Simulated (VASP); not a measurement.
# Te3W2Se (an interface model) in VASP: single point with PBEsol

Aim: the single point of Te3W2Se (an interface model) with PBEsol.

Program: VASP 6.6.1. These are calculated values, not measurements. Logs are shortened: lines on timing, memory, paths and dates and some standing lists are left out, and cuts for length are marked.

### Step 1. Starting point

The cell holds a interface, 6 atoms: a = 3.411 Å, b = 3.411 Å, c = 25.320 Å, α = 90.00°, β = 90.00°, γ = 120.00°.

The cell was built by a generator and needn't be a form met in nature.

### Step 2. Single point, PBEsol, non-collinear spin, zero start, spin-orbit coupling

Contents of INCAR:

```
ALGO     = Normal         # electronic algorithm
DIPOL    = 0.5 0.5 0.501
EDIFF    = 1E-7           # SCF threshold, eV
ENCUT    = 520            # plane-wave cutoff, eV
GGA      = PS             # functional
GGA_COMPAT= F            
IDIPOL   = 3            
ISIF     = 2              # what is computed and relaxed
ISMEAR   = 0              # smearing method
LASPH    = T              # aspherical terms in the spheres
LCHARG   = F              # write CHGCAR
LDIPOL   = T            
LMAXMIX  = 4              # l up to which the mixer works
LORBIT   = 11             # projections on sites
LORBMOM  = T            
LREAL    = F              # projectors in reciprocal space
LSORBIT  = T              # spin-orbit coupling
LWAVE    = F              # write WAVECAR
MAGMOM   = 0 0 0 0 0 0 0 0 0 0 0 0 0 0 0 0 0 0 # initial moments
NBANDS   = 68             # bands
NELM     = 150            # most SCF steps
PREC     = Accurate       # precision mode
SIGMA    = 0.04           # smearing width, eV
```

Contents of KPOINTS:

```
k-points
0
Gamma
  12 12 1
```

Contents of POSCAR:

```
Te3W2Se
1.0
    3.4112733953      0.0000000000      0.0000000000
   -1.7056366976      2.9542494195      0.0000000000
    0.0000000000      0.0000000000     25.3200000000
Te W Se
3 2 1
Direct
    0.6666666667      0.3333333333      0.2968080505
    0.6666666667      0.3333333333      0.4422085342
    0.0000000000      0.0000000000      0.7025743165
    0.3333333333      0.6666666667      0.3695732991
    0.3333333333      0.6666666667      0.6294353862
    0.0000000000      0.0000000000      0.5661144735
```

Potentials or basis: VASP PAW PBE potentials, release 64 (Te, W_sv, Se).

The run is started by

```sh
$ cat potpaw_PBE.64/Te/POTCAR potpaw_PBE.64/W_sv/POTCAR potpaw_PBE.64/Se/POTCAR > POTCAR
$ mpirun -np 1 vasp_ncl > vasp.out
```

OUTCAR:

```text
EDIFF = 1E-7
   ENCUT = 520
   GGA = PS
   ISIF = 2
   ISMEAR = 0
   LASPH = T
   LORBIT = 11
   LREAL = F
   LSORBIT = T
   NELM = 150
   PREC = Accurate

 ion  position               nearest neighbor table
   1  0.667  0.333  0.297-   4 2.70   4 2.70   4 2.70   2 3.68
   2  0.667  0.333  0.442-   4 2.69   4 2.69   4 2.69   1 3.68
   3  0.000  0.000  0.703-   5 2.70   5 2.70   5 2.70
   4  0.333  0.667  0.370-   2 2.69   2 2.69   2 2.69   1 2.70   1 2.70   1 2.70
   5  0.333  0.667  0.629-   6 2.54   6 2.54   6 2.54   3 2.70   3 2.70   3 2.70
   6  0.000  0.000  0.566-   5 2.54   5 2.54   5 2.54

  LATTYP: Found a hexagonal cell.
 ALAT       =     3.4112733953
 C/A-ratio  =     7.4224481787

  Lattice vectors:

 A1 = (   3.4112733953,   0.0000000000,   0.0000000000)
 A2 = (  -1.7056366976,   2.9542494195,   0.0000000000)
 A3 = (   0.0000000000,   0.0000000000,  25.3200000000)

Analysis of symmetry for initial positions (statically):
=====================================================================
 Subroutine PRICEL returns:
 Original cell was already a primitive cell.

 Routine SETGRP: Setting up the symmetry group for a
 hexagonal supercell.

 Subroutine GETGRP returns: Found  6 space group operations
 (whereof  6 operations were pure point group operations)
 out of a pool of 24 trial point group operations.

The static configuration has the point symmetry C_3v.

Analysis of symmetry for dynamics (positions and initial velocities):
=====================================================================
 Subroutine PRICEL returns:
 Original cell was already a primitive cell.

 Routine SETGRP: Setting up the symmetry group for a
 hexagonal supercell.

 Subroutine GETGRP returns: Found  6 space group operations
 (whereof  6 operations were pure point group operations)
 out of a pool of 24 trial point group operations.

The dynamic configuration has the point symmetry C_3v.

Analysis of structural, dynamic, and magnetic symmetry:
=====================================================================
 Subroutine PRICEL returns:
 Original cell was already a primitive cell.

 Routine SETGRP: Setting up the symmetry group for a
 hexagonal supercell.

 Subroutine GETGRP returns: Found  6 space group operations
 (whereof  6 operations were pure point group operations)
 out of a pool of 24 trial point group operations.

The overall configuration has the point symmetry C_3v.

 Subroutine INISYM returns: Found  6 space group operations
 (whereof  6 operations are pure point group operations),
 and found     1 'primitive' translations

----------------------------------------------------------------------------------------

                                     Primitive cell

  volume of cell :     255.1687

  direct lattice vectors                    reciprocal lattice vectors
     3.411273395  0.000000000  0.000000000     0.293145663  0.169247727  0.000000000
    -1.705636698  2.954249419  0.000000000     0.000000000  0.338495455  0.000000000
     0.000000000  0.000000000 25.320000000     0.000000000  0.000000000  0.039494471

  length of vectors
     3.411273395  3.411273395 25.320000000     0.338495455  0.338495455  0.039494471

  position of ions in fractional coordinates (direct lattice)
     0.666666667  0.333333333  0.296808050
     0.666666667  0.333333333  0.442208534
     0.000000000  0.000000000  0.702574316
     0.333333333  0.666666667  0.369573299
     0.333333333  0.666666667  0.629435386
     0.000000000  0.000000000  0.566114474

  ion indices of the primitive-cell ions
   primitive index   ion index
                 1           1
                 2           2
                 3           3
                 4           4
                 5           5
                 6           6

----------------------------------------------------------------------------------------

 KPOINTS: k-points

Automatic generation of k-mesh.
 Grid dimensions read from file:
 generate k-points for:   12   12    1

 Generating k-lattice:

  Cartesian coordinates                     Fractional coordinates (reciprocal lattice)
     0.024428805  0.014103977  0.000000000     0.083333333  0.000000000  0.000000000
     0.000000000  0.028207955  0.000000000     0.000000000  0.083333333  0.000000000
     0.000000000  0.000000000  0.039494471     0.000000000  0.000000000  1.000000000

[... 103 lines left out ...]
  ---------------------------------------------------
  ext. energy  EPLUGINS =         0.00000000
  ---------------------------------------------------
  free energy    TOTEN  =       -44.94588724 eV

  energy without entropy =      -44.94588724  energy(sigma->0) =      -44.94588724

 E-fermi :   2.8658     XC(G=0):  -6.2929

 val. band max:        2.5331057009   @ k =   0.3333   0.3333   0.0000
 cond. band min:       3.1105855201   @ k =   0.3333   0.3333   0.0000
 fundamental gap:      0.5774798192
 Fermi energy:         2.8657623756

 k-point     1 :       0.0000    0.0000    0.0000
  band No.  band energies     occupation
      1     -72.0506      1.00000
      2     -72.0506      1.00000
      3     -71.4480      1.00000
      4     -71.4480      1.00000
      5     -42.1435      1.00000
      6     -42.1435      1.00000
[... 1597 lines left out ...]
     63       4.9422      0.00000
     64       4.9922      0.00000

 [... further k-points ...]

 [bands above 64 left out]

------------------------ aborting loop because EDIFF is reached ----------------------------------------

 vacuum level on the upper side and lower side of the slab       (xc-potential included)        -0.291         0.172

  FORCE on cell =-STRESS in cart. coord.  units (eV):
  Direction    XX          YY          ZZ          XY          YZ          ZX
  --------------------------------------------------------------------------------------
  -------------------------------------------------------------------------------------
  Total        2.1729694      2.1729694      1.6521248      0.0000000      0.0000000      0.0000000
  in kB       13.6438456     13.6438456     10.3735172      0.0000000      0.0000000      0.0000000
  external PRESSURE =      12.5537362 kB  Pullay stress =       0.0000000 kB

 VOLUME and BASIS-vectors are now :
 -----------------------------------------------------------------------------
  energy-cutoff  :      520.00
  volume of cell :      255.17
      direct lattice vectors                 reciprocal lattice vectors
     3.411273395  0.000000000  0.000000000     0.293145663  0.169247727  0.000000000
    -1.705636698  2.954249419  0.000000000     0.000000000  0.338495455  0.000000000
     0.000000000  0.000000000 25.320000000     0.000000000  0.000000000  0.039494471

 POSITION                                       TOTAL-FORCE (eV/Angst)
 -----------------------------------------------------------------------------------
      1.70564      0.98475      7.51518         0.000000     -0.000000     -0.153278
      1.70564      0.98475     11.19672         0.000000     -0.000000      0.063159
      0.00000      0.00000     17.78918        -0.000000      0.000000      0.151633
     -0.00000      1.96950      9.35760        -0.000000      0.000000     -0.048093
     -0.00000      1.96950     15.93730        -0.000000     -0.000000      0.043933
      0.00000      0.00000     14.33402         0.000000     -0.000000     -0.057353
 -----------------------------------------------------------------------------------
    total drift:                                0.000000     -0.000000      0.000210

  FREE ENERGIE OF THE ION-ELECTRON SYSTEM (eV)
  ---------------------------------------------------
  free  energy   TOTEN  =       -44.9458872379 eV

  energy  without entropy=      -44.9458872379  energy(sigma->0) =      -44.94588724

 vacuum level on the upper side and lower side of the slab         6.445         6.916

 orbital moment (x)

 # of ion     p       d       tot
 ----------------------------------------
  1         0.000  -0.000  -0.000
  2         0.000   0.000   0.000
  3         0.000   0.000   0.000
  4         0.000  -0.000  -0.000
  5         0.000  -0.000  -0.000
  6         0.000  -0.000  -0.000
 ----------------------------------------
            0.000  -0.000  -0.000

 orbital moment (y)

 # of ion     p       d       tot
 ----------------------------------------
  1         0.000  -0.000   0.000
  2        -0.000   0.000   0.000
  3        -0.000   0.000  -0.000
  4        -0.000   0.000   0.000
  5         0.000   0.000   0.000
  6         0.000  -0.000   0.000
 ----------------------------------------
            0.000   0.000   0.000

 orbital moment (z)

 # of ion     p       d       tot
 ----------------------------------------
  1         0.000   0.000   0.000
  2         0.000   0.000   0.000
  3         0.000   0.000   0.000
  4         0.000   0.000   0.000
  5         0.000   0.000   0.000
  6         0.000   0.000   0.000
 ----------------------------------------
            0.000   0.000   0.000

 Spin-Orbit-Coupling matrix elements

 Ion:    1  E_soc:     -0.1995494
 l=   1
     0.0000000    -0.0323954    -0.0346655
    -0.0323954     0.0000000    -0.0323954
    -0.0346655    -0.0323954     0.0000000
 l=   2
     0.0000000    -0.0000173     0.0000000    -0.0000173    -0.0001545
    -0.0000173     0.0000000    -0.0000807     0.0000664    -0.0000173
     0.0000000    -0.0000807     0.0000000    -0.0000807     0.0000000
    -0.0000173     0.0000664    -0.0000807     0.0000000    -0.0000173
    -0.0001545    -0.0000173     0.0000000    -0.0000173     0.0000000
 l=   3
     0.0000000     0.0000000     0.0000000     0.0000000     0.0000000     0.0000000     0.0000000
     0.0000000     0.0000000     0.0000000     0.0000000     0.0000000     0.0000000     0.0000000
     0.0000000     0.0000000     0.0000000     0.0000000     0.0000000     0.0000000     0.0000000
     0.0000000     0.0000000     0.0000000     0.0000000     0.0000000     0.0000000     0.0000000
[... 89 lines left out ...]
 l=   2
     0.0000000     0.0000059     0.0000000     0.0000059     0.0000058
     0.0000059     0.0000000     0.0000045     0.0000099     0.0000059
     0.0000000     0.0000045     0.0000000     0.0000045     0.0000000
     0.0000059     0.0000099     0.0000045     0.0000000     0.0000059
     0.0000058     0.0000059     0.0000000     0.0000059     0.0000000
 l=   3
     0.0000000     0.0000000     0.0000000     0.0000000     0.0000000     0.0000000     0.0000000
     0.0000000     0.0000000     0.0000000     0.0000000     0.0000000     0.0000000     0.0000000
     0.0000000     0.0000000     0.0000000     0.0000000     0.0000000     0.0000000     0.0000000
     0.0000000     0.0000000     0.0000000     0.0000000     0.0000000     0.0000000     0.0000000
     0.0000000     0.0000000     0.0000000     0.0000000     0.0000000     0.0000000     0.0000000
     0.0000000     0.0000000     0.0000000     0.0000000     0.0000000     0.0000000     0.0000000
     0.0000000     0.0000000     0.0000000     0.0000000     0.0000000     0.0000000     0.0000000

 total charge

# of ion       s       p       d       tot
------------------------------------------
    1        1.382   2.012   0.075   3.470
    2        1.385   2.009   0.078   3.471
    3        1.383   2.013   0.074   3.469
    4        2.306   6.248   3.477  12.030
    5        2.307   6.256   3.424  11.987
    6        1.475   2.334   0.070   3.879
--------------------------------------------------
tot         10.238  20.871   7.198  38.307

 magnetization (x)

# of ion       s       p       d       tot
------------------------------------------
    1        0.000   0.000  -0.000  -0.000
    2        0.000   0.000   0.000   0.000
    3        0.000   0.000   0.000   0.000
    4        0.000   0.000  -0.000  -0.000
    5        0.000   0.000   0.000   0.000
    6        0.000   0.000   0.000   0.000
--------------------------------------------------
tot          0.000   0.000  -0.000  -0.000

 magnetization (y)

# of ion       s       p       d       tot
------------------------------------------
    1        0.000   0.000   0.000   0.000
    2        0.000   0.000   0.000   0.000
    3        0.000   0.000   0.000   0.000
    4        0.000   0.000   0.000   0.000
    5        0.000   0.000   0.000   0.000
    6        0.000   0.000   0.000   0.000
--------------------------------------------------
tot          0.000   0.000   0.000   0.000

 magnetization (z)

# of ion       s       p       d       tot
------------------------------------------
    1       -0.000   0.000  -0.000  -0.000
    2        0.000   0.000   0.000   0.000
    3        0.000   0.000  -0.000   0.000
    4       -0.000  -0.000   0.000  -0.000
    5        0.000  -0.000  -0.000  -0.000
    6        0.000   0.000   0.000   0.000
--------------------------------------------------
tot          0.000  -0.000  -0.000  -0.000
```

Run time: 26 min. Hardware: 1 thread of Intel Xeon 6975P-C (Granite Rapids), shared host; peak memory 1.4 GiB.

Results:

```yaml
Free_energy: -44.9459 eV
Largest_force: 0.153 eV/Å
Net_moment: 0.00 μB per cell
Valence_electrons_inside_the_program's_atomic_spheres: Te 3.47; W 12.03, 11.99; Se 3.88
```

Forces in eV/Å, atoms in the order of the input:
```
Te   0.000  0.000 -0.153
Te   0.000  0.000  0.063
Te   0.000  0.000  0.152
W    0.000  0.000 -0.048
W    0.000  0.000  0.044
Se   0.000  0.000 -0.057
```

Moments on the atoms (μB; x, y, z):
```
Te  0.00 0.00 0.00
Te  0.00 0.00 0.00
Te  0.00 0.00 0.00
W   0.00 0.00 0.00
W   0.00 0.00 0.00
Se  0.00 0.00 0.00
```

Caveat: the PAW data sets were made with another functional, which shifts forces and pressure a little.
